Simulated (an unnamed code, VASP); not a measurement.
# Cross-check of TaPbSeSCl2 (1T-PbCl2 under 2H-TaSSe, AC) between VASP and the unnamed code, part 2 of 2

One calculation is typed for both programs; each brings its own data sets. How far apart do they land? Of the first pair: The structure shown is the start of the unnamed-code relaxation below; VASP solves that cell, so the two are compared at the walk's first step.

VASP 6.6.1 and the unnamed code.

So far: Starting point; the unnamed code: relaxation, PBE with D3(BJ).

In doubt: warnings of the run leave room for a lower electronic state (step 2), so energies may not be the lowest and differences between runs may mislead.

### 3. VASP: single point, PBE with D3(BJ), start cell, pair 1

Level of this step: PBE with D3(BJ), zero-moment start; plane waves and PAW (Cl, Pb_d, Se, Ta_pv, S) (VASP).

The same cell, functional, mesh and smearing now go to VASP, with its own data sets.

Lines of VASP's logs that name or quote its potential files are left out.

INCAR reads:

```
SYSTEM = TaPbSeSCl2
PREC = Accurate
ENCUT = 400
EDIFF = 1E-06
NELM = 200
ISMEAR = -1
SIGMA = 0.05
LREAL = .FALSE.
ALGO = Normal
GGA = PE
IVDW = 12
NBANDS = 34
ISPIN = 2
MAGMOM = 0 -0 0 -0 0 0
LASPH = .TRUE.
LMAXMIX = 4
LORBIT = 11
LWAVE = .FALSE.
LCHARG = .FALSE.
ISIF = 2
LDIPOL = .TRUE.
IDIPOL = 3
DIPOL = 0.5 0.5 0.293
LVHAR = .TRUE.
GGA_COMPAT = .FALSE.
NELMDL = -8
KPAR = 2
```

POSCAR reads:

```
TaPbSeSCl2
1.0
    3.3898210000      0.0000000000      0.0000000000
   -1.6949110000      2.9356710000      0.0000000000
    0.0000000000      0.0000000000     43.0376990000
Cl Pb Se Ta S
2 1 1 1 1
Direct
    0.6666668633      0.3333333333      0.1858835436
    0.3333334317      0.6666666667      0.2531341418
    0.0000000000      0.0000000000      0.2195088543
    0.0000000000      0.0000000000      0.3251640149
    0.6666668633      0.3333333333      0.3698451444
    0.0000000000      0.0000000000      0.4093817841
```

KPOINTS reads:

```
Automatic mesh
0
Gamma
9 9 1
0 0 0
```

PAW data sets: Cl, Pb_d, Se, Ta_pv and S (PBE family, release 64).

Run with:

```sh
mpirun -np 2 vasp_std
```

Numbers of over 12 decimals in the logs are rounded to 6 here.

Log:

```text
[banner, memory and clock lines left out]
running    2 mpi-ranks, on    1 nodes
 distrk:  each k-point on    1 cores,    2 groups
 distr:  one band on    1 cores,    1 groups

 POSCAR found type information on POSCAR ClPbSeTaS
 POSCAR found :  5 types and       6 ions
 LDA part: xc-table for (Slater+PW92), standard interpolation
 POSCAR, INCAR and KPOINTS ok, starting setup
 FFT: planning ... GRIDC
 FFT: planning ... GRID_SOFT
 FFT: planning ... GRID
 WAVECAR not read
 entering main loop
       N       E                     dE             d eps       ncg     rms          rms(c)
DAV:   1     0.418296205978E+03    0.41830E+03   -0.19230E+04  1992   0.957E+02
DAV:   2     0.245125749147E+02   -0.39378E+03   -0.38284E+03  2170   0.268E+02
DAV:   3    -0.265172962124E+02   -0.51030E+02   -0.50521E+02  2064   0.106E+02
DAV:   4    -0.287827522328E+02   -0.22655E+01   -0.22395E+01  2262   0.298E+01
DAV:   5    -0.288489916238E+02   -0.66239E-01   -0.66067E-01  2214   0.438E+00
DAV:   6    -0.288524904522E+02   -0.34988E-02   -0.34980E-02  2390   0.110E+00
DAV:   7    -0.288525553900E+02   -0.64938E-04   -0.64932E-04  2288   0.128E-01
DAV:   8    -0.288525570978E+02   -0.17078E-05   -0.17076E-05  2256   0.213E-02    0.208E+01
DAV:   9    -0.271146794779E+02    0.17379E+01   -0.61705E+00  2034   0.156E+01    0.127E+01
DAV:  10    -0.277450156609E+02   -0.63034E+00   -0.38861E+00  2310   0.117E+01    0.450E+00
DAV:  11    -0.322319287279E+02   -0.44869E+01   -0.76901E+01  2262   0.196E+01    0.286E+01
DAV:  12    -0.291377411212E+02    0.30942E+01   -0.31050E+00  2010   0.587E+00    0.173E+01
DAV:  13    -0.313133965068E+02   -0.21757E+01   -0.58946E+00  2272   0.445E+00    0.250E+01
DAV:  14    -0.269522434966E+02    0.43612E+01   -0.39588E+01  2490   0.106E+01    0.252E+00
[...]
DAV:  45    -0.268079734391E+02    0.86464E-05   -0.33530E-05  1676   0.271E-02    0.172E-02
DAV:  46    -0.268079949130E+02   -0.21474E-04   -0.21861E-05  2032   0.187E-02    0.115E-02
DAV:  47    -0.268080012155E+02   -0.63025E-05   -0.38375E-06  1970   0.761E-03    0.113E-02
DAV:  48    -0.268080072031E+02   -0.59876E-05   -0.10622E-06  1476   0.458E-03    0.954E-03
DAV:  49    -0.268080170913E+02   -0.98883E-05   -0.19522E-06  1428   0.610E-03    0.748E-03
DAV:  50    -0.268080211023E+02   -0.40109E-05   -0.77604E-07  1452   0.315E-03    0.674E-03
DAV:  51    -0.268080223786E+02   -0.12763E-05   -0.46004E-07  1292   0.309E-03    0.615E-03
DAV:  52    -0.268080226322E+02   -0.25363E-06   -0.14239E-06  1536   0.466E-03
   1 F= -.28716408E+02 E0= -.28700248E+02  d E =-.323185E-01  mag=    -0.0003
```

Hardware: 2 MPI ranks of Intel Xeon 6975P-C (Granite Rapids), shared host.

From OUTCAR (step 3):

```text
ion  position               nearest neighbor table
   1  0.667  0.333  0.186-   3 2.43   3 2.43   3 2.43
   2  0.333  0.667  0.253-   3 2.43   3 2.43   3 2.43
   3  0.000  0.000  0.220-   2 2.43   2 2.43   1 2.43   2 2.43   1 2.43   1 2.43
   4  0.000  0.000  0.325-   5 2.74   5 2.74   5 2.74
   5  0.667  0.333  0.370-   6 2.59   6 2.59   6 2.59   4 2.74   4 2.74   4 2.74
   6  0.000  0.000  0.409-   5 2.59   5 2.59   5 2.59

  LATTYP: Found a hexagonal cell.
 ALAT       =     3.3898210000
 C/A-ratio  =    12.6961568177

 Subroutine GETGRP returns: Found  6 space group operations
 (whereof  6 operations were pure point group operations)

The static configuration has the point symmetry C_3v.

 Found     12 irreducible k-points:

   k-points           NKPTS =     12   k-points in BZ     NKDIM =     12   number of bands    NBANDS=     34

   dimension x,y,z NGX =    24 NGY =   24 NGZ =  288
   dimension x,y,z NGXF=    48 NGYF=   48 NGZF=  576

   ENCUT  =  400.0 eV  29.40 Ry    5.42 a.u.   5.53  5.53 70.18*2*pi/ulx,y,z

   NELECT =      51.0000    total number of electrons

 k-points in reciprocal lattice and weights: Automatic mesh
   0.00000000  0.00000000  0.00000000       0.012
   0.11111111 -0.00000000  0.00000000       0.074
   0.22222222 -0.00000000  0.00000000       0.074
   0.33333333 -0.00000000  0.00000000       0.074
   0.44444444 -0.00000000  0.00000000       0.074
   0.11111111  0.11111111  0.00000000       0.074
   0.22222222  0.11111111  0.00000000       0.148
   0.33333333  0.11111111  0.00000000       0.148
   0.44444444  0.11111111  0.00000000       0.074
   0.22222222  0.22222222  0.00000000       0.074
   0.33333333  0.22222222  0.00000000       0.148
   0.33333333  0.33333333  0.00000000       0.025

 dipolmoment           0.000000      0.000000      0.073804 electrons x Angstroem

 average (electrostatic) potential at core
       1 -99.1072       2 -99.0571       3 -99.5632       4 -59.7302       5 -45.2281
       6 -93.0492

 E-fermi :  -1.8935

 spin component 1
 k-point     1 :       0.0000    0.0000    0.0000
  band No.  band energies     occupation
    ...
     21      -3.4509      1.00000
     22      -3.4509      1.00000
     23      -2.5384      1.00000
     24      -2.1625      0.99541
     25      -2.1625      0.99541
     26      -1.5362      0.00079
     27      -0.0433      0.00000
     28       0.8807      0.00000
     29       0.8807      0.00000
     30       1.1950      0.00000
    ...

 k-point     2 :       0.1111   -0.0000    0.0000
  band No.  band energies     occupation
    ...
     21      -3.8055      1.00000
     22      -3.3952      1.00000
     23      -2.6093      1.00000
     24      -2.3566      0.99990
     25      -2.2233      0.99864
     26      -1.6015      0.00290
     27       0.4795      0.00000
     28       0.6320      0.00000
     29       0.7907      0.00000
     30       1.0806      0.00000
    ...

 k-point     3 :       0.2222   -0.0000    0.0000
  band No.  band energies     occupation
    ...
     22      -3.4623      1.00000
     23      -3.3837      1.00000
     24      -2.5399      1.00000
     25      -2.1452      0.99353
     26      -1.9640      0.80348
     27       0.1950      0.00000
     28       0.7254      0.00000
     29       1.0144      0.00000
     30       1.2731      0.00000
     31       1.8989      0.00000
    ...

 k-point     4 :       0.3333   -0.0000    0.0000
  band No.  band energies     occupation
    ...
     22      -3.7773      1.00000
     23      -3.7412      1.00000
     24      -2.7615      1.00000
     25      -2.4792      0.99999
     26      -2.3511      0.99989
     27       0.4554      0.00000
     28       0.7894      0.00000
     29       0.9873      0.00000
     30       1.6409      0.00000
     31       2.2053      0.00000
    ...

 k-point     5 :       0.4444   -0.0000    0.0000
  band No.  band energies     occupation
    ...
     22      -4.0020      1.00000
     23      -3.8569      1.00000
     24      -3.2669      1.00000
     25      -2.4481      0.99998
     26      -2.3409      0.99987
     27       0.3364      0.00000
     28       1.1991      0.00000
     29       1.4252      0.00000
     30       1.8488      0.00000
     31       2.3158      0.00000
    ...

 k-point     6 :       0.1111    0.1111    0.0000
  band No.  band energies     occupation
    ...
     21      -4.1500      1.00000
     22      -3.5929      1.00000
     23      -3.1293      1.00000
     24      -2.5602      1.00000
     25      -2.0113      0.91334
     26      -1.7873      0.10676
     27       0.1731      0.00000
     28       0.7198      0.00000
     29       1.0803      0.00000
     30       1.5689      0.00000
    ...

 Edisp (eV)   -1.90839

  Total      20.21000    20.21000    11.06795    -0.00000    -0.00000    -0.00000
  in kB      75.60383    75.60382    41.40423    -0.00001    -0.00000    -0.00000
  external pressure =       64.20 kB  Pullay stress =        0.00 kB

  energy-cutoff  :      400.00
  volume of cell :      428.29
      direct lattice vectors                 reciprocal lattice vectors
     3.389821000  0.000000000  0.000000000     0.295000827  0.170318863  0.000000000
    -1.694911000  2.935671000  0.000000000     0.000000000  0.340637626  0.000000000
     0.000000000  0.000000000 43.037699000     0.000000000  0.000000000  0.023235443

 POSITION                                       TOTAL-FORCE (eV/Angst)
 -----------------------------------------------------------------------------------
      1.69491      0.97856      8.00000        -0.000000     -0.000000     -7.181028
      0.00000      1.95711     10.89431        -0.000000      0.000000      7.006816
      0.00000      0.00000      9.44716         0.000000     -0.000000      0.207003
      0.00000      0.00000     13.99431         0.000000     -0.000000      2.530318
      1.69491      0.97856     15.91728        -0.000000     -0.000000     -0.029768
      0.00000      0.00000     17.61885         0.000000      0.000000     -2.533342
 -----------------------------------------------------------------------------------
    total drift:                               -0.001101     -0.000000     -0.000535

  FREE ENERGIE OF THE ION-ELECTRON SYSTEM (eV)
  ---------------------------------------------------
  free  energy   TOTEN  =       -28.7164077129 eV

  energy  without entropy=      -28.6840892514  energy(sigma->0) =      -28.70024848

 vacuum level on the upper side and lower side of the slab         3.862         2.524

 total charge
# of ion       s       p       d       tot
------------------------------------------
    1        1.627   3.625   0.000   5.253
    2        1.630   3.617   0.000   5.246
    3        1.590   0.828   9.984  12.402
    4        1.477   2.291   0.039   3.806
    5        0.271   6.145   2.166   8.582
    6        1.357   2.304   0.000   3.661
--------------------------------------------------
tot          7.952  18.809  12.189  38.951

 magnetization (x)
# of ion       s       p       d       tot
------------------------------------------
    1        0.000   0.000   0.000   0.000
    2       -0.000   0.000   0.000   0.000
    3        0.000  -0.000  -0.000   0.000
    4       -0.000  -0.000  -0.000  -0.000
    5       -0.000  -0.000  -0.000  -0.000
    6       -0.000  -0.000   0.000  -0.000
--------------------------------------------------
tot         -0.000  -0.000  -0.000  -0.000

[... 6 further parts left out ...]
```

This run allows spin, but its moments start at zero, where symmetry between the spins tends to hold them. Its electron count is odd, so without a moment it is a metal by construction.

### 4. Side by side

Known differences besides the potentials themselves: the unnamed code cuts the interaction across the vacuum, VASP repeats the sheet with a dipole correction (LDIPOL); the data sets hold 63 valence electrons in the unnamed code (on its default PAW (the set named soft_2) files) and 51 in VASP; the cutoff is 420 eV in the unnamed code and 400 eV in VASP. Total energies have different zeros and are not compared.

Forces (eV/Å; atoms numbered as in POSCAR):

```
atom       unnamed x, y, z          VASP x, y, z
 Cl1  0.000, 0.000, -7.186  0.000, 0.000, -7.181
 Cl2   0.000, 0.000, 7.018   0.000, 0.000, 7.007
 Pb3   0.000, 0.000, 0.201   0.000, 0.000, 0.207
 Se4   0.000, 0.000, 2.532   0.000, 0.000, 2.530
 Ta5  0.000, 0.000, -0.047  0.000, 0.000, -0.030
  S6  0.000, 0.000, -2.518  0.000, 0.000, -2.533
```

The forces differ by 6.4 meV/Å r.m.s., which is 0.3 % of the r.m.s. force of 2.511 eV/Å (both taken over all components). Moments aren't recorded for both runs of this pair, so they may hold unlike magnetic states. Where the cell holds vacuum, a pressure given here is an average over it and none of the material.

### 5. The unnamed code: relaxation, PBE with D3(BJ)

This run makes the geometry at which the two programs are then compared.

The structure compared here is the end of the unnamed-code relaxation.

This is the run of step 2 again, met here at its other cell.

### 6. VASP: single point, PBE with D3(BJ), relaxed cell, pair 2

The same cell, functional, mesh and smearing now go to VASP, with its own data sets.

Edit INCAR of step 3 so:

```diff
@@ -22,3 +22,3 @@
 IDIPOL = 3
-DIPOL = 0.5 0.5 0.293
+DIPOL = 0.5 0.5 0.294
 LVHAR = .TRUE.
```

POSCAR reads:

```
TaPbSeSCl2
1.0
    3.5587176723      0.0000000000      0.0000000000
   -1.7793588361      3.0819399091      0.0000000000
    0.0000000000      0.0000000000     43.0376994038
Cl Pb Se Ta S
2 1 1 1 1
Direct
    0.6666666667      0.3333333333      0.1719556986
    0.3333333333      0.6666666667      0.2631895914
    0.0000000000      0.0000000000      0.2175652460
    0.0000000000      0.0000000000      0.3328406837
    0.6666666667      0.3333333333      0.3717949714
    0.0000000000      0.0000000000      0.4055712794
```

KPOINTS is that of step 3.

Run with:

```sh
mpirun -np 2 vasp_std
```

Log:

```text
[... set-up lines as in an earlier step ...]
 entering main loop
       N       E                     dE             d eps       ncg     rms          rms(c)
DAV:   1     0.406407331567E+03    0.40641E+03   -0.18746E+04  1984   0.943E+02
DAV:   2     0.226396587650E+02   -0.38377E+03   -0.37272E+03  2224   0.260E+02
DAV:   3    -0.316776849364E+02   -0.54317E+02   -0.53504E+02  2006   0.105E+02
DAV:   4    -0.339222416540E+02   -0.22446E+01   -0.22311E+01  2254   0.305E+01
[...]
DAV:  26    -0.316582667480E+02   -0.33460E-05   -0.43841E-08  1148   0.773E-04    0.164E-04
DAV:  27    -0.316582678697E+02   -0.11217E-05   -0.25545E-08  1162   0.543E-04    0.118E-04
DAV:  28    -0.316582681882E+02   -0.31850E-06   -0.45237E-09   978   0.342E-04
   1 F= -.33340811E+02 E0= -.33328877E+02  d E =-.238676E-01  mag=    -0.0001
```

Hardware: 2 MPI ranks of Intel Xeon 6975P-C (Granite Rapids), shared host.

Parts of OUTCAR (step 6):

```text
 Edisp (eV)   -1.68254

  Total      -0.02300    -0.02300    -0.02757    -0.00000     0.00000    -0.00000
  in kB      -0.07805    -0.07805    -0.09358    -0.00000     0.00000    -0.00000
  external pressure =       -0.08 kB  Pullay stress =        0.00 kB

 POSITION                                       TOTAL-FORCE (eV/Angst)
 -----------------------------------------------------------------------------------
      1.77936      1.02731      7.40058        -0.000000      0.000000      0.003930
     -0.00000      2.05463     11.32707         0.000000      0.000000     -0.004616
      0.00000      0.00000      9.36351         0.000000      0.000000     -0.000253
      0.00000      0.00000     14.32470         0.000000      0.000000     -0.022008
      1.77936      1.02731     16.00120         0.000000      0.000000      0.013364
      0.00000      0.00000     17.45485        -0.000000     -0.000000      0.009584
 -----------------------------------------------------------------------------------
    total drift:                                0.000000     -0.000000      0.000242

  FREE ENERGIE OF THE ION-ELECTRON SYSTEM (eV)
  ---------------------------------------------------
  free  energy   TOTEN  =       -33.3408112188 eV

  energy  without entropy=      -33.3169436211  energy(sigma->0) =      -33.32887742

 magnetization (x)
# of ion       s       p       d       tot
------------------------------------------
    1       -0.000  -0.000   0.000  -0.000
    2       -0.000  -0.000   0.000  -0.000
    3       -0.000   0.000  -0.000   0.000
    4       -0.000   0.000  -0.000   0.000
    5       -0.000  -0.000  -0.000  -0.000
    6       -0.000  -0.000   0.000  -0.000
--------------------------------------------------
tot         -0.000  -0.000  -0.000  -0.000

[... 1 part as in an earlier step ...]

[... 2 further parts left out ...]
[key lines of the parts left out:]
E-fermi :  -2.7655
```

### 7. Side by side

What differs besides the data sets and the points named for the pairs above, as far as they apply: the data sets hold 63 valence electrons in the unnamed code (on its default PAW (the set named soft_2) files) and 51 in VASP. Total energies have different zeros and are not compared.

The largest component of a force difference here is 21 meV/Å. Where the cell holds vacuum, a pressure given here is an average over it and none of the material.

### 8. Results

| Property | Result |
| --- | --- |
| r.m.s. force difference (single point, PBE with D3(BJ), start cell, pair 1) | 0.25 % of the r.m.s. force |
| r.m.s. force difference (single point, PBE with D3(BJ), relaxed cell, pair 2) | 6.3 meV/Å |

The r.m.s. force difference is 6.3 meV/Å (single point, PBE with D3(BJ), relaxed cell, pair 2), within the 12 meV/Å picked in this series as the mark of a large difference. The data sets hold unlike numbers of valence electrons (63 in the unnamed code and 51 in VASP), so part of the differences may come from the potentials. Such differences can come from data sets, numerical settings and the points named under the comparisons, not from the functional's error against experiment.

[Lines on the potential files, build, host, timing and source positions are cut from VASP's logs without a mark.]

[Logs are printed without paths, hosts, clocks, repeated set-up lines and the standing remarks that a program may print on its own settings, such as how far it seeks lower states.]

[Hosts, paths, dates, database ids (printed as entryN), source tags and the programs' standing remarks are cut or masked in the printed files.]

[VASP runs that did not converge can be left out without a line of their own.]
